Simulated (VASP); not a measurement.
Level of theory: PBE GGA, VASP's PBE PAW potentials (set 64) (plane waves; VASP).

Input for VASP

### INCAR
```
ALGO  =  Normal
DIPOL  =  0.5 0.5 0.5
EDIFF  =  1E-6
ENCUT  =  400
GGA  =  PE
IDIPOL  =  3
ISMEAR  =  1
LASPH  =  .TRUE.
LCHARG  =  .FALSE.
LDIPOL  =  .TRUE.
LMAXMIX  =  6
LORBIT  =  11
LREAL  =  .FALSE.
LVHAR  =  .TRUE.
LWAVE  =  .FALSE.
NELM  =  100
NELMIN  =  4
PREC  =  Normal
SIGMA  =  0.1
SYSTEM  =  Hf16
```

**POSCAR**
```
Hf16
6.3898050
  0.9999999330   0.0000000000   0.0000000000
  0.4999999665   0.8660253338   0.0000000000
  0.0000000000   0.0000000000   3.3708334300
Hf
16
direct
  0.8333330000   0.3333330000   0.3297040810
  0.3333330000   0.3333330000   0.3297040810
  0.8333330000   0.8333330000   0.3297040810
  0.3333330000   0.8333330000   0.3297040810
  0.0000000000   0.0000000000   0.4380307603
  0.5000000000   0.0000000000   0.4380307603
  0.0000000000   0.5000000000   0.4380307603
  0.5000000000   0.5000000000   0.4380307603
  0.8333330000   0.3333330000   0.5619692397
  0.3333330000   0.3333330000   0.5619692397
  0.8333330000   0.8333330000   0.5619692397
  0.3333330000   0.8333330000   0.5619692397
  0.0000000000   0.0000000000   0.6702959190
  0.5000000000   0.0000000000   0.6702959190
  0.0000000000   0.5000000000   0.6702959190
  0.5000000000   0.5000000000   0.6702959190
```

**KPOINTS**
```
Automatic mesh
0
Gamma
  5 5 1
```

POTCAR, in this order: Hf (PBE.64 set). Program: vasp_std. Read from the step before: WAVECAR.

The resulting files:

OSZICAR:
```
       N       E                     dE             d eps       ncg     rms          rms(c)
DAV:   1    -0.151764304130E+03   -0.15176E+03   -0.17101E-03   658   0.763E-02    0.605E-02
DAV:   2    -0.151765324193E+03   -0.10201E-02   -0.17133E-02   650   0.234E-01    0.137E-01
DAV:   3    -0.151764001542E+03    0.13227E-02   -0.78209E-03   674   0.175E-01    0.133E-02
DAV:   4    -0.151764039424E+03   -0.37882E-04   -0.41958E-04   682   0.452E-02    0.377E-03
DAV:   5    -0.151764044124E+03   -0.47007E-05   -0.42430E-05   705   0.117E-02    0.330E-03
DAV:   6    -0.151764043910E+03    0.21432E-06   -0.42317E-06   425   0.473E-03
   1 F= -.15176404E+03 E0= -.15176861E+03  d E =0.136946E-01
```

File OUTCAR:
```
------------------------ aborting loop because EDIFF is reached ----------------------------------------
  FORCE on cell =-STRESS in cart. coord.  units (eV):
  Direction    XX          YY          ZZ          XY          YZ          ZX
  --------------------------------------------------------------------------------------
  Total       -3.5593464     -3.5593463     -0.0607926     -0.0000000     -0.0000000     -0.0000000
  in kB       -7.4877297     -7.4877295     -0.1278882     -0.0000000     -0.0000000     -0.0000000
  external PRESSURE =      -5.0344491 kB  Pullay stress =       0.0000000 kB
  volume of cell :      761.61
      direct lattice vectors                 reciprocal lattice vectors
     6.389804572  0.000000000  0.000000000     0.156499309 -0.090354919  0.000000000
     3.194902286  5.533733008  0.000000000     0.000000000  0.180709839  0.000000000
     0.000000000  0.000000000 21.538968305     0.000000000  0.000000000  0.046427479
 POSITION                                       TOTAL-FORCE (eV/Angst)
 -----------------------------------------------------------------------------------
      6.38980      1.84458      7.10149        -0.000000     -0.000000     -0.000275
      3.19490      1.84458      7.10149        -0.000000     -0.000000     -0.000275
      7.98725      4.61144      7.10149        -0.000000     -0.000000     -0.000275
      4.79235      4.61144      7.10149        -0.000000     -0.000000     -0.000275
      0.00000      0.00000      9.43473         0.000000      0.000000      0.000119
      3.19490      0.00000      9.43473         0.000000      0.000000      0.000119
      1.59745      2.76687      9.43473         0.000000      0.000000      0.000119
      4.79235      2.76687      9.43473        -0.000000     -0.000000      0.000119
      6.38980      1.84458     12.10424         0.000000     -0.000000     -0.000119
      3.19490      1.84458     12.10424         0.000000      0.000000     -0.000119
      7.98725      4.61144     12.10424        -0.000000     -0.000000     -0.000119
      4.79235      4.61144     12.10424        -0.000000      0.000000     -0.000119
      0.00000      0.00000     14.43748         0.000000      0.000000      0.000275
      3.19490      0.00000     14.43748         0.000000      0.000000      0.000275
      1.59745      2.76687     14.43748         0.000000      0.000000      0.000275
      4.79235      2.76687     14.43748         0.000000      0.000000      0.000275
 -----------------------------------------------------------------------------------
    total drift:                               -0.000068     -0.000039      0.000030
  FREE ENERGIE OF THE ION-ELECTRON SYSTEM (eV)
  ---------------------------------------------------
  free  energy   TOTEN  =      -151.7640439100 eV

  energy  without entropy=     -151.7777384842  energy(sigma->0) =     -151.76860877

 total charge

# of ion       s       p       d       tot
------------------------------------------
    1        0.655   0.377   1.955   2.986
    2        0.655   0.377   1.955   2.986
    3        0.655   0.377   1.955   2.986
    4        0.655   0.377   1.955   2.986
    5        0.625   0.499   2.009   3.133
    6        0.625   0.499   2.009   3.133
    7        0.625   0.499   2.009   3.133
    8        0.625   0.499   2.009   3.133
    9        0.625   0.499   2.009   3.133
   10        0.625   0.499   2.009   3.133
   11        0.625   0.499   2.009   3.133
   12        0.625   0.499   2.009   3.133
   13        0.655   0.377   1.955   2.986
   14        0.655   0.377   1.955   2.986
   15        0.655   0.377   1.955   2.986
   16        0.655   0.377   1.955   2.986
--------------------------------------------------
tot         10.241   7.008  31.707  48.956
```
(Selected blocks of OUTCAR.)

The cell is a thin slab with vacuum, built from Hf (hcp): (001) face.
